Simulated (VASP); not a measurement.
# Zr2Cd (Fm-3m) in VASP: a series of runs

Zr2Cd is run at these levels: PBE; tasks: single point.

All numbers are computed with VASP 6.6.1; they aren't measurements. Logs are shortened: lines on timing, memory, paths and dates and some standing lists are left out, and cuts for length are marked.

### 1 The cell of the first run

It takes space group Fm-3m (No. 225, cubic). The conventional cell has a = 6.761 Å, b = 6.761 Å, c = 6.761 Å, α = 90.00°, β = 90.00°, γ = 90.00°. Cd (site symmetry m-3m) has 8 Zr at 2.93 Å within 3.9 Å. Within 3.9 Å of Zr (site symmetry -43m) lie 4 Cd at 2.93 Å and 6 Zr at 3.38 Å.

### 2 Single point, PBE

Contents of INCAR:

```
ALGO     = Normal         # electronic algorithm
EDIFF    = 1E-6           # SCF threshold, eV
ENCUT    = 500            # plane-wave cutoff, eV
GGA      = PE             # functional
GGA_COMPAT= False        
ISIF     = 2              # what is computed and relaxed
ISMEAR   = -1             # smearing method
LASPH    = True           # aspherical terms in the spheres
LCHARG   = False          # write CHGCAR
LREAL    = False          # projectors in reciprocal space
LWAVE    = False          # write WAVECAR
NBANDS   = 25             # bands
NELM     = 120            # most SCF steps
PREC     = Accurate       # precision mode
SIGMA    = 0.1            # smearing width, eV
```

Contents of KPOINTS:

```
k-points
0
Gamma
  5 5 5
```

Contents of POSCAR:

```
Zr2Cd
1.0
    0.0000000000      3.3805320000      3.3805320000
    3.3805320000      0.0000000000      3.3805320000
    3.3805320000      3.3805320000      0.0000000000
Cd Zr
1 2
Direct
    0.0000000000      0.0000000000      0.0000000000
    0.2500000000      0.2500000000      0.2500000000
    0.7500000000      0.7500000000      0.7500000000
```

Potentials or basis: VASP PAW PBE potentials, release 64 (Cd, Zr_sv).

Command:

```console
cat potpaw_PBE.64/Cd/POTCAR potpaw_PBE.64/Zr_sv/POTCAR > POTCAR
mpirun -np 1 vasp_std > vasp.out
```

OUTCAR:

```text
EDIFF = 1E-6
   ENCUT = 500
   GGA = PE
   ISIF = 2
   ISMEAR = -1
   LASPH = True
   LREAL = False
   NELM = 120
   PREC = Accurate

 ion  position               nearest neighbor table
   1  0.000  0.000  0.000-   3 2.93   3 2.93   3 2.93   2 2.93   3 2.93   2 2.93   2 2.93   2 2.93

   2  0.250  0.250  0.250-   1 2.93   1 2.93   1 2.93   1 2.93   3 3.38   3 3.38   3 3.38   3 3.38
                             3 3.38   3 3.38
   3  0.750  0.750  0.750-   1 2.93   1 2.93   1 2.93   1 2.93   2 3.38   2 3.38   2 3.38   2 3.38
                             2 3.38   2 3.38

  LATTYP: Found a face centered cubic cell.
 ALAT       =     6.7610640000

  Lattice vectors:

 A1 = (   0.0000000000,   3.3805320000,   3.3805320000)
 A2 = (   3.3805320000,   0.0000000000,   3.3805320000)
 A3 = (   3.3805320000,   3.3805320000,   0.0000000000)

Analysis of symmetry for initial positions (statically):
=====================================================================
 Subroutine PRICEL returns:
 Original cell was already a primitive cell.

 Routine SETGRP: Setting up the symmetry group for a
 face centered cubic supercell.

 Subroutine GETGRP returns: Found 48 space group operations
 (whereof 48 operations were pure point group operations)
 out of a pool of 48 trial point group operations.

The static configuration has the point symmetry O_h .

Analysis of symmetry for dynamics (positions and initial velocities):
=====================================================================
 Subroutine PRICEL returns:
 Original cell was already a primitive cell.

 Routine SETGRP: Setting up the symmetry group for a
 face centered cubic supercell.

 Subroutine GETGRP returns: Found 48 space group operations
 (whereof 48 operations were pure point group operations)
 out of a pool of 48 trial point group operations.

The dynamic configuration has the point symmetry O_h .

 Subroutine INISYM returns: Found 48 space group operations
 (whereof 48 operations are pure point group operations),
 and found     1 'primitive' translations

----------------------------------------------------------------------------------------

                                     Primitive cell

  volume of cell :      77.2654

[... 68 lines left out ...]
   ICHARG =      2    charge: 1-file 2-atom 10-const
   ISPIN  =      1    spin polarized calculation?
   LNONCOLLINEAR =      F non collinear calculations
   LSORBIT =      F    spin-orbit coupling
   LASPH  =      T    aspherical Exc in radial PAW
   ENCUT  =  500.0 eV  36.75 Ry    6.06 a.u.   8.72  8.72  8.72*2*pi/ulx,y,z
   NELM   =    120;   NELMIN=  2; NELMDL= -5     # of ELM steps
   EDIFF  = 0.1E-05   stopping-criterion for ELM
   LREAL  =      F    real-space projection
   EDIFFG = 0.1E-04   stopping-criterion for IOM
   NSW    =      0    number of steps for IOM
   IBRION =     -1    ionic relax: 0-MD 1-quasi-New 2-CG
   NFREE  =      0    steps in history (QN), initial steepest desc. (CG)
   ISIF   =      2    stress and relaxation
   ISYM   =      2    0-nonsym 1-usesym 2-fastsym
   POTIM  = 0.5000    time-step for ionic-motion
   TEBEG  =    0.0;   TEEND  =   0.0 temperature during run
   PSTRESS=    0.0 pullay stress
   NELECT =      36.0000    total number of electrons
   NUPDOWN=      -1.0000    fix difference up-down
   EMIN   =  10.00;   EMAX   =-10.00  energy-range for DOS
   EFERMI =   0.00;   METHOD = LEGACY
   ISMEAR =    -1;   SIGMA  =   0.10  broadening in eV -4-tet -1-fermi 0-gaus
   EFERMI_NEDOS =   21; number of points for ismear=-14 and -15
   IALGO  =     38    algorithm
   IMIX   =      4    mixing-type and parameters
     AMIX     =   0.40;   BMIX     =  1.00
     AMIX_MAG =   1.60;   BMIX_MAG =  1.00
  volume/ion in A,a.u.               =      25.76       173.80
  Fermi-wavevector in a.u.,A,eV,Ry     =   1.269153  2.398351 21.915572  1.610749
  Thomas-Fermi vector in A             =   2.402209
   LORBIT       =      0    0 simple, 1 ext, 2 COOP (PROOUT), +10 PAW based schemes
   GGA     = PE    functional components
   LHFCALC =     F    Hartree Fock is set to
   AEXX    =    0.0000 exact exchange contribution
   IVDW    =     0    specifies the selected vdW correction
   LEPSILON=     F    determine dielectric tensor
   LRPA    =     F    only Hartree local field effects (RPA)
 non-spin polarized calculation
  energy-cutoff  :      500.00
  volume of cell :       77.27
 maximum number of plane-waves:      1984
   NGX = 17   NGY = 17   NGZ = 17

 number of electron      35.9999992 magnetization

 Free energy of the ion-electron system (eV)
  ---------------------------------------------------
  ext. energy  EPLUGINS =         0.00000000
  ---------------------------------------------------
  free energy    TOTEN  =       -16.40502594 eV

  energy without entropy =      -16.25781212  energy(sigma->0) =      -16.33141903

 E-fermi :   5.5847     XC(G=0): -10.3810

 val. band max:        5.5643006691   @ k =   0.4000   0.2000   0.0000
 cond. band min:       5.6796526344   @ k =   0.4000   0.4000   0.0000
 fundamental gap:      0.1153519653
 Fermi energy:         5.5847452824

 k-point     1 :       0.0000    0.0000    0.0000
  band No.  band energies     occupation
      1     -43.4908      2.00000
      2     -43.4194      2.00000
      3     -21.5901      2.00000
      4     -21.5901      2.00000
      5     -21.5901      2.00000
      6     -21.3469      2.00000
[... 269 lines left out ...]
     24       8.3416      0.00000
     25       8.5275      0.00000

------------------------ aborting loop because EDIFF is reached ----------------------------------------

  FORCE on cell =-STRESS in cart. coord.  units (eV):
  Direction    XX          YY          ZZ          XY          YZ          ZX
  --------------------------------------------------------------------------------------
  -------------------------------------------------------------------------------------
  Total       -0.1806417     -0.1806417     -0.1806417      0.0000000      0.0000000      0.0000000
  in kB       -3.7457908     -3.7457908     -3.7457908      0.0000000      0.0000000      0.0000000
  external PRESSURE =      -3.7457908 kB  Pullay stress =       0.0000000 kB

 VOLUME and BASIS-vectors are now :
 -----------------------------------------------------------------------------
  energy-cutoff  :      500.00
  volume of cell :       77.27
      direct lattice vectors                 reciprocal lattice vectors
     0.000000000  3.380532000  3.380532000    -0.147905714  0.147905714  0.147905714
     3.380532000  0.000000000  3.380532000     0.147905714 -0.147905714  0.147905714
     3.380532000  3.380532000  0.000000000     0.147905714  0.147905714 -0.147905714

 POSITION                                       TOTAL-FORCE (eV/Angst)
 -----------------------------------------------------------------------------------
      0.00000      0.00000      0.00000         0.000000      0.000000      0.000000
      1.69027      1.69027      1.69027        -0.000000     -0.000000     -0.000000
      5.07080      5.07080      5.07080         0.000000      0.000000      0.000000
 -----------------------------------------------------------------------------------
    total drift:                                0.000000      0.000000      0.000000

  FREE ENERGIE OF THE ION-ELECTRON SYSTEM (eV)
  ---------------------------------------------------
  free  energy   TOTEN  =       -16.4050259375 eV

  energy  without entropy=      -16.2578121153  energy(sigma->0) =      -16.33141903
```

stdout:

```text
POSCAR found type information on POSCAR CdZr
 POSCAR found :  2 types and       3 ions
 scaLAPACK will be used
 LDA part: xc-table for (Slater+PW92), standard interpolation
 POSCAR, INCAR and KPOINTS ok, starting setup
 FFT: planning ... GRIDC
 FFT: planning ... GRID_SOFT
 FFT: planning ... GRID
 WAVECAR not read
 entering main loop
```

Wall time 24 s (1 thread of Intel Xeon Platinum 8488C (Sapphire Rapids), shared host); peak memory 0.2 GiB.

What came out:

* Free energy: -16.4050 eV
* Pressure: -0.4 GPa
* Band gap on the k mesh: zero (bands 18 and 19 overlap by 0.96 eV)

### 3 Single point, PBE

Contents of INCAR:

```
SYSTEM = Zr2Cd
PREC = Accurate ; ENCUT = 500
EDIFF = 1E-6 ; ISMEAR = -1
SIGMA = 0.1 ; LREAL = .False.
LASPH = .True. ; NELM = 120
ALGO = Normal ; ISIF = 2
LWAVE = .False. ; LCHARG = .True.
GGA = PE ; LELF = .True.
LVHAR = .True. ; NBANDS = 25
GGA_COMPAT = .False.
```

Contents of KPOINTS:

```
Automatic mesh
0
Gamma
  5 5 5
  0 0 0
```

POSCAR is that of step 2.

Potentials or basis: VASP PAW PBE potentials, release 64 (Cd, Zr_sv).

Command:

```console
cat potpaw_PBE.64/Cd/POTCAR potpaw_PBE.64/Zr_sv/POTCAR > POTCAR
mpirun -np 1 vasp_std > vasp.out
```

OUTCAR:

```text
SYSTEM = Zr2Cd
   PREC = Accurate
   ENCUT = 500
   EDIFF = 1E-6
   ISMEAR = -1
   LREAL = .False.
   LASPH = .True.
   NELM = 120
   ISIF = 2
   GGA = PE

 ion  position               nearest neighbor table
   1  0.000  0.000  0.000-   3 2.93   3 2.93   3 2.93   2 2.93   3 2.93   2 2.93   2 2.93   2 2.93

   2  0.250  0.250  0.250-   1 2.93   1 2.93   1 2.93   1 2.93   3 3.38   3 3.38   3 3.38   3 3.38
                             3 3.38   3 3.38
   3  0.750  0.750  0.750-   1 2.93   1 2.93   1 2.93   1 2.93   2 3.38   2 3.38   2 3.38   2 3.38
                             2 3.38   2 3.38

  LATTYP: Found a face centered cubic cell.
 ALAT       =     6.7610640000

  Lattice vectors:

 A1 = (   0.0000000000,   3.3805320000,   3.3805320000)
 A2 = (   3.3805320000,   0.0000000000,   3.3805320000)
 A3 = (   3.3805320000,   3.3805320000,   0.0000000000)

Analysis of symmetry for initial positions (statically):
=====================================================================
 Subroutine PRICEL returns:
 Original cell was already a primitive cell.

[... 151 lines left out ...]
  free energy    TOTEN  =       -16.40502594 eV

  energy without entropy =      -16.25781212  energy(sigma->0) =      -16.33141903

 E-fermi :   5.5847     XC(G=0): -10.3810

 val. band max:        5.5643006691   @ k =   0.4000   0.2000   0.0000
 cond. band min:       5.6796526344   @ k =   0.4000   0.4000   0.0000
 fundamental gap:      0.1153519653
 Fermi energy:         5.5847452824

 k-point     1 :       0.0000    0.0000    0.0000
  band No.  band energies     occupation
      1     -43.4908      2.00000
      2     -43.4194      2.00000
      3     -21.5901      2.00000
      4     -21.5901      2.00000
      5     -21.5901      2.00000
      6     -21.3469      2.00000
[... 269 lines left out ...]
     24       8.3416      0.00000
     25       8.5275      0.00000

------------------------ aborting loop because EDIFF is reached ----------------------------------------

  FORCE on cell =-STRESS in cart. coord.  units (eV):
  Direction    XX          YY          ZZ          XY          YZ          ZX
  --------------------------------------------------------------------------------------
  -------------------------------------------------------------------------------------
  Total       -0.1806417     -0.1806417     -0.1806417      0.0000000      0.0000000      0.0000000
  in kB       -3.7457908     -3.7457908     -3.7457908      0.0000000      0.0000000      0.0000000
  external PRESSURE =      -3.7457908 kB  Pullay stress =       0.0000000 kB

 VOLUME and BASIS-vectors are now :
 -----------------------------------------------------------------------------
  energy-cutoff  :      500.00
  volume of cell :       77.27
      direct lattice vectors                 reciprocal lattice vectors
     0.000000000  3.380532000  3.380532000    -0.147905714  0.147905714  0.147905714
     3.380532000  0.000000000  3.380532000     0.147905714 -0.147905714  0.147905714
     3.380532000  3.380532000  0.000000000     0.147905714  0.147905714 -0.147905714

 POSITION                                       TOTAL-FORCE (eV/Angst)
 -----------------------------------------------------------------------------------
      0.00000      0.00000      0.00000         0.000000      0.000000      0.000000
      1.69027      1.69027      1.69027        -0.000000     -0.000000     -0.000000
      5.07080      5.07080      5.07080         0.000000      0.000000      0.000000
 -----------------------------------------------------------------------------------
    total drift:                                0.000000      0.000000      0.000000

  FREE ENERGIE OF THE ION-ELECTRON SYSTEM (eV)
  ---------------------------------------------------
  free  energy   TOTEN  =       -16.4050259375 eV

  energy  without entropy=      -16.2578121153  energy(sigma->0) =      -16.33141903
```

OSZICAR:

```text
N       E                     dE             d eps       ncg     rms          rms(c)
DAV:   1     0.329960997967E+03    0.32996E+03   -0.18843E+04   500   0.137E+03
DAV:   2     0.454925743701E+01   -0.32541E+03   -0.31928E+03   590   0.409E+02
DAV:   3    -0.166858563347E+02   -0.21235E+02   -0.21008E+02   947   0.834E+01
DAV:   4    -0.173984230200E+02   -0.71257E+00   -0.71079E+00   581   0.135E+01
DAV:   5    -0.174271875586E+02   -0.28765E-01   -0.28758E-01   781   0.169E+00    0.114E+01
DAV:   6    -0.164880054121E+02    0.93918E+00   -0.21509E+00   564   0.930E+00    0.446E+00
DAV:   7    -0.163999926780E+02    0.88013E-01   -0.68407E-01   777   0.456E+00    0.185E+00
DAV:   8    -0.164054823959E+02   -0.54897E-02   -0.43699E-02   602   0.153E+00    0.350E-01
DAV:   9    -0.164049968425E+02    0.48555E-03   -0.50991E-03   599   0.435E-01    0.784E-02
DAV:  10    -0.164050063040E+02   -0.94615E-05   -0.15640E-04   678   0.674E-02    0.427E-02
DAV:  11    -0.164050260011E+02   -0.19697E-04   -0.34139E-05   539   0.464E-02    0.527E-03
DAV:  12    -0.164050259375E+02    0.63613E-07   -0.62497E-07   347   0.526E-03
   1 F= -.16405026E+02 E0= -.16331419E+02  d E =-.147214E+00
```

Run time: 26 s. Hardware: 1 thread of Intel Xeon Platinum 8488C (Sapphire Rapids), shared host; peak memory 0.2 GiB.

Results:

| Item | Value |
| --- | --- |
| Free energy | -16.4050 eV |
| Pressure | -0.4 GPa |
| Band gap on the k mesh | zero (bands 18 and 19 overlap by 0.96 eV) |

Levels at points of the mesh, in eV from the Fermi level:
| k point | band 16 | band 17 | band 18 | band 19 | band 20 | band 21 |
| --- | --- | --- | --- | --- | --- | --- |
| (0.00, 0.00, 0.00) | -1.58 | -1.58 | -0.64 | -0.64 | 3.42 | 3.42 |
